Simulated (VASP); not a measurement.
# LaRu2 (Fd-3m) in VASP: single point with r2SCAN

Aim: the single point of LaRu2 with r2SCAN.

Everything below comes from runs of VASP 6.6.1. Logs are shortened: lines on timing, memory, paths and dates and some standing lists are left out, and cuts for length are marked.

### 1 The crystal as given

It takes space group Fd-3m (No. 227, cubic). The conventional cell has a = 7.550 Å, b = 7.550 Å, c = 7.550 Å, α = 90.00°, β = 90.00°, γ = 90.00°. Ru (site symmetry -3m) is surrounded by 6 Ru at 2.67 Å. La (site symmetry -43m) is surrounded by 12 Ru at 3.13 Å and 4 La at 3.27 Å.

The cell was built by a generator and needn't be a form met in nature.

### 2 Single point, r2SCAN

Input file POSCAR:

```
LaRu2
1.0
    0.0000000000      3.7750619100      3.7750619100
    3.7750619100      0.0000000000      3.7750619100
    3.7750619100      3.7750619100      0.0000000000
Ru La
4 2
Direct
    0.6250000000      0.6250000000      0.6250000000
    0.1250000000      0.6250000000      0.6250000000
    0.6250000000      0.6250000000      0.1250000000
    0.6250000000      0.1250000000      0.6250000000
    0.0000000000      0.0000000000      0.0000000000
    0.2500000000      0.2500000000      0.2500000000
```

Input file INCAR.step1:

```
SYSTEM = LaRu2
ALGO     = Normal         ! electronic algorithm
EDIFF    = 1E-4           ! SCF threshold, eV
ENCUT    = 520            ! plane-wave cutoff, eV
GGA      = PE             ! functional
ISMEAR   = -1             ! smearing method
LASPH    = .TRUE.         ! aspherical terms in the spheres
LCHARG   = .FALSE.        ! write CHGCAR
LREAL    = .FALSE.        ! projectors in reciprocal space
LWAVE    = .TRUE.         ! write WAVECAR
NBANDS   = 48             ! bands
NELM     = 100            ! most SCF steps
PREC     = Accurate       ! precision mode
SIGMA    = 0.1            ! smearing width, eV
```

Input file INCAR.step2:

```
SYSTEM = LaRu2
ALGO     = Normal         ! electronic algorithm
EDIFF    = 1E-6           ! SCF threshold, eV
ENCUT    = 520            ! plane-wave cutoff, eV
ISIF     = 2              ! what is computed and relaxed
ISMEAR   = -1             ! smearing method
ISTART   = 1            
LASPH    = .TRUE.         ! aspherical terms in the spheres
LCHARG   = .TRUE.         ! write CHGCAR
LELF     = .TRUE.         ! ELF
LMIXTAU  = .TRUE.       
LREAL    = .FALSE.        ! projectors in reciprocal space
LVHAR    = .TRUE.       
LWAVE    = .FALSE.        ! write WAVECAR
METAGGA  = R2SCAN         ! meta-GGA
NBANDS   = 48             ! bands
NELM     = 100            ! most SCF steps
PREC     = Accurate       ! precision mode
SIGMA    = 0.1            ! smearing width, eV
```

Input file KPOINTS:

```
k-points
0
G
  8 8 8
  0 0 0
```

Potentials or basis: VASP PAW PBE potentials, release 64 (Ru_pv, La).

On the command line:

```console
cat potpaw_PBE.64/Ru_pv/POTCAR potpaw_PBE.64/La/POTCAR > POTCAR
cp INCAR.step1 INCAR
mpirun -np 1 vasp_std > vasp.out
cp INCAR.step2 INCAR
mpirun -np 1 vasp_std > vasp.out
```

OUTCAR:

```text
SYSTEM = LaRu2
   EDIFF = 1E-6
   ENCUT = 520
   ISIF = 2
   ISMEAR = -1
   ISTART = 1
   LASPH = .TRUE.
   LREAL = .FALSE.
   METAGGA = R2SCAN
   NELM = 100
   PREC = Accurate

 ion  position               nearest neighbor table
   1  0.625  0.625  0.625-   2 2.67   3 2.67   4 2.67   3 2.67   4 2.67   2 2.67   6 3.13   5 3.13
                             6 3.13   5 3.13   6 3.13   5 3.13
   2  0.125  0.625  0.625-   1 2.67   3 2.67   4 2.67   1 2.67   3 2.67   4 2.67   5 3.13   6 3.13
                             5 3.13   6 3.13   6 3.13   5 3.13
   3  0.625  0.625  0.125-   1 2.67   1 2.67   2 2.67   4 2.67   4 2.67   2 2.67   6 3.13   5 3.13
                             6 3.13   5 3.13   6 3.13   5 3.13
   4  0.625  0.125  0.625-   1 2.67   3 2.67   1 2.67   2 2.67   3 2.67   2 2.67   6 3.13   5 3.13
                             5 3.13   6 3.13   6 3.13   5 3.13
   5  0.000  0.000  0.000-   4 3.13   2 3.13   3 3.13   3 3.13   2 3.13   4 3.13   1 3.13   1 3.13
                             1 3.13   2 3.13   3 3.13   4 3.13   6 3.27   6 3.27   6 3.27   6 3.27
   6  0.250  0.250  0.250-   2 3.13   4 3.13   2 3.13   3 3.13   3 3.13   4 3.13   1 3.13   4 3.13
                             1 3.13   1 3.13   2 3.13   3 3.13   5 3.27   5 3.27   5 3.27   5 3.27

  LATTYP: Found a face centered cubic cell.
 ALAT       =     7.5501238200

  Lattice vectors:

 A1 = (   0.0000000000,   3.7750619100,   3.7750619100)
 A2 = (   3.7750619100,   0.0000000000,   3.7750619100)
 A3 = (   3.7750619100,   3.7750619100,   0.0000000000)

Analysis of symmetry for initial positions (statically):
=====================================================================
 Subroutine PRICEL returns:
 Original cell was already a primitive cell.

 Routine SETGRP: Setting up the symmetry group for a
 face centered cubic supercell.

 Subroutine GETGRP returns: Found 48 space group operations
 (whereof 24 operations were pure point group operations)
 out of a pool of 48 trial point group operations.

The static configuration has the point symmetry T_d .
 The point group associated with its full space group is O_h .

Analysis of symmetry for dynamics (positions and initial velocities):
=====================================================================
 Subroutine PRICEL returns:
 Original cell was already a primitive cell.

 Routine SETGRP: Setting up the symmetry group for a
 face centered cubic supercell.

 Subroutine GETGRP returns: Found 48 space group operations
 (whereof 24 operations were pure point group operations)
 out of a pool of 48 trial point group operations.

The dynamic configuration has the point symmetry T_d .
 The point group associated with its full space group is O_h .

 Subroutine INISYM returns: Found 48 space group operations
[... 107 lines left out ...]
   EDIFFG = 0.1E-04   stopping-criterion for IOM
   NSW    =      0    number of steps for IOM
   IBRION =     -1    ionic relax: 0-MD 1-quasi-New 2-CG
   NFREE  =      0    steps in history (QN), initial steepest desc. (CG)
   ISIF   =      2    stress and relaxation
   ISYM   =      2    0-nonsym 1-usesym 2-fastsym
   POTIM  = 0.5000    time-step for ionic-motion
   TEBEG  =    0.0;   TEEND  =   0.0 temperature during run
   PSTRESS=    0.0 pullay stress
   NELECT =      78.0000    total number of electrons
   NUPDOWN=      -1.0000    fix difference up-down
   EMIN   =  10.00;   EMAX   =-10.00  energy-range for DOS
   EFERMI =   0.00;   METHOD = LEGACY
   ISMEAR =    -1;   SIGMA  =   0.10  broadening in eV -4-tet -1-fermi 0-gaus
   EFERMI_NEDOS =   21; number of points for ismear=-14 and -15
   IALGO  =     38    algorithm
   IMIX   =      4    mixing-type and parameters
     AMIX     =   0.40;   BMIX     =  1.00
     AMIX_MAG =   1.60;   BMIX_MAG =  1.00
  volume/ion in A,a.u.               =      17.93       121.02
  Fermi-wavevector in a.u.,A,eV,Ry     =   1.470637  2.779102 29.426334  2.162775
  Thomas-Fermi vector in A             =   2.585870
   LORBIT       =      0    0 simple, 1 ext, 2 COOP (PROOUT), +10 PAW based schemes
   METAGGA = R2SCAN    functional components
   LHFCALC =     F    Hartree Fock is set to
   AEXX    =    0.0000 exact exchange contribution
   IVDW    =     0    specifies the selected vdW correction
   LEPSILON=     F    determine dielectric tensor
   LRPA    =     F    only Hartree local field effects (RPA)
 non-spin polarized calculation
  energy-cutoff  :      520.00
  volume of cell :      107.60
 maximum number of plane-waves:      2922
   NGX = 19   NGY = 19   NGZ = 19

 number of electron      78.0000022 magnetization

 Free energy of the ion-electron system (eV)
  ---------------------------------------------------
  ext. energy  EPLUGINS =         0.00000000
  ---------------------------------------------------
  free energy    TOTEN  =      -161.85434351 eV

  energy without entropy =     -161.62441642  energy(sigma->0) =     -161.73937997

 E-fermi :  11.6751     XC(G=0): -13.5739

 val. band max:       11.6747540879   @ k =   0.1250   0.1250   0.0000
 cond. band min:      11.6989763512   @ k =   0.3750   0.2500   0.1250
 fundamental gap:      0.0242222633
 Fermi energy:        11.6751320762

 k-point     1 :       0.0000    0.0000    0.0000
  band No.  band energies     occupation
      1     -32.6481      2.00000
      2     -32.0937      2.00000
      3     -32.0937      2.00000
      4     -32.0937      2.00000
      5     -31.9005      2.00000
      6     -31.9005      2.00000
[... 1213 lines left out ...]
     47      14.7525      0.00000
     48      14.9292      0.00000

 [... further k-points ...]
[... 5 lines left out ...]
  --------------------------------------------------------------------------------------
  -------------------------------------------------------------------------------------
  Total        5.8702335      5.8702335      5.8702335     -0.0000000     -0.0000000      0.0000000
  in kB       87.4105246     87.4105246     87.4105246     -0.0000000     -0.0000000      0.0000000
  external PRESSURE =      87.4105246 kB  Pullay stress =       0.0000000 kB

 VOLUME and BASIS-vectors are now :
 -----------------------------------------------------------------------------
  energy-cutoff  :      520.00
  volume of cell :      107.60
      direct lattice vectors                 reciprocal lattice vectors
     0.000000000  3.775061910  3.775061910    -0.132448159  0.132448159  0.132448159
     3.775061910  0.000000000  3.775061910     0.132448159 -0.132448159  0.132448159
     3.775061910  3.775061910  0.000000000     0.132448159  0.132448159 -0.132448159

 POSITION                                       TOTAL-FORCE (eV/Angst)
 -----------------------------------------------------------------------------------
      4.71883      4.71883      4.71883        -0.000000      0.000000      0.000000
      4.71883      2.83130      2.83130        -0.000000      0.000000      0.000000
      2.83130      2.83130      4.71883        -0.000000      0.000000      0.000000
      2.83130      4.71883      2.83130        -0.000000      0.000000      0.000000
      0.00000      0.00000      0.00000        -0.000000     -0.000000     -0.000000
      1.88753      1.88753      1.88753         0.000000      0.000000      0.000000
 -----------------------------------------------------------------------------------
    total drift:                                0.000000      0.000000      0.000000

  FREE ENERGIE OF THE ION-ELECTRON SYSTEM (eV)
  ---------------------------------------------------
  free  energy   TOTEN  =      -161.8543435123 eV

  energy  without entropy=     -161.6244164227  energy(sigma->0) =     -161.73937997
```

OUTCAR.step1:

```text
SYSTEM = LaRu2
   EDIFF = 1E-4
   ENCUT = 520
   GGA = PE
   ISMEAR = -1
   LASPH = .TRUE.
[... 1468 lines left out ...]
      2.83130      4.71883      2.83130        -0.000000      0.000000      0.000000
      0.00000      0.00000      0.00000         0.000000      0.000000     -0.000000
      1.88753      1.88753      1.88753         0.000000     -0.000000      0.000000
 -----------------------------------------------------------------------------------
    total drift:                                0.000000      0.000000      0.000000

  FREE ENERGIE OF THE ION-ELECTRON SYSTEM (eV)
  ---------------------------------------------------
  free  energy   TOTEN  =       -47.1715078907 eV

  energy  without entropy=      -46.9131340364  energy(sigma->0) =      -47.04232096
```

OSZICAR.step1:

```text
N       E                     dE             d eps       ncg     rms          rms(c)
DAV:   1     0.100804813221E+04    0.10080E+04   -0.37105E+04  3512   0.261E+03
DAV:   2     0.931349747365E+02   -0.91491E+03   -0.87241E+03  3120   0.546E+02
DAV:   3    -0.308006573222E+02   -0.12394E+03   -0.11787E+03  4152   0.202E+02
DAV:   4    -0.499415321034E+02   -0.19141E+02   -0.17758E+02  5424   0.605E+01
DAV:   5    -0.521402530792E+02   -0.21987E+01   -0.20160E+01  5344   0.183E+01    0.259E+01
DAV:   6    -0.513430958615E+02    0.79716E+00   -0.12655E+02  4448   0.625E+01    0.125E+01
DAV:   7    -0.473663116089E+02    0.39768E+01   -0.23478E+01  4672   0.317E+01    0.546E+00
DAV:   8    -0.472100067381E+02    0.15630E+00   -0.39964E+00  4936   0.100E+01    0.314E+00
DAV:   9    -0.471673698496E+02    0.42637E-01   -0.49072E-01  4464   0.435E+00    0.662E-01
DAV:  10    -0.471704042277E+02   -0.30344E-02   -0.37232E-02  4736   0.128E+00    0.182E-01
DAV:  11    -0.471713178948E+02   -0.91367E-03   -0.37967E-03  4520   0.448E-01    0.994E-02
DAV:  12    -0.471715088716E+02   -0.19098E-03   -0.64387E-04  3808   0.140E-01    0.444E-02
DAV:  13    -0.471715078907E+02    0.98086E-06   -0.11124E-04  2168   0.121E-01
   1 F= -.47171508E+02 E0= -.47042321E+02  d E =-.258374E+00
```

Wall time 9.5 min (1 thread of Intel Xeon Platinum 8488C (Sapphire Rapids), shared host); peak memory 0.34 GiB.

What came out:

| Property | Result |
| --- | --- |
| Free energy | -161.8543 eV |
| Pressure | 8.7 GPa |
| Band gap on the k mesh | none (metal or under the smearing width) |

Caveat: the PAW data sets were made with another functional, which shifts forces and pressure a little.
